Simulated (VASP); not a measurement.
Input:

```xyz
1
Lattice="-1.8883 1.8883 2.6373 1.8883 -1.8883 2.6373 1.8883 1.8883 -2.6373" Properties=species:S:1:pos:R:3 pbc="T T T"
Na     0.0000     0.0000     0.0000
```

Calculation: r2SCAN meta-GGA, VASP's PBE PAW potentials (set 64) (plane waves; VASP). Settings: 400 eV cut-off, 12×12×12 Γ-centred mesh, first-order Methfessel-Paxton smearing of 0.10 eV, potentials Na_pv.

Task: The ions, cell shape and volume are relaxed. Which structure does the run end with?

Result: 
```xyz
1
Lattice="-1.8810 1.8810 2.6231 1.8810 -1.8810 2.6231 1.8810 1.8810 -2.6231" Properties=species:S:1:pos:R:3 pbc="T T T"
Na     0.0000     0.0000     0.0000
```
Space group I4/mmm (139), at a tolerance of 0.03 Å.

Task: How do energy and volume change from the first to the last step?

Result: The energy (σ→0) changes by -0.2 meV/atom and the volume by -1.3 %, in 5 ionic steps.

```
step  E(σ→0) (eV)  max force (eV/Å)  pressure (GPa)  volume (Å³)
----  -----------  ----------------  --------------  -----------
1         -3.5556             0.000           -0.06        37.61
2         -3.5556             0.000           -0.04        37.54
3         -3.5557             0.000           -0.02        37.33
4         -3.5558             0.000            0.03        36.90
5         -3.5558             0.000            0.01        37.12
```

The structure comes from a computed database's Na entry (I4/mmm). It is a slightly distorted fcc lattice, not sodium's usual bcc phase; how its energy compares isn't given here. The energy hardly depends on the cell's shape, and stresses of about 0.03 GPa with opposite signs remain along a and c, so the final c/a is only roughly settled and the small distortion from fcc isn't shown to be real. Symmetry was kept, so distortions that lower it aren't found.
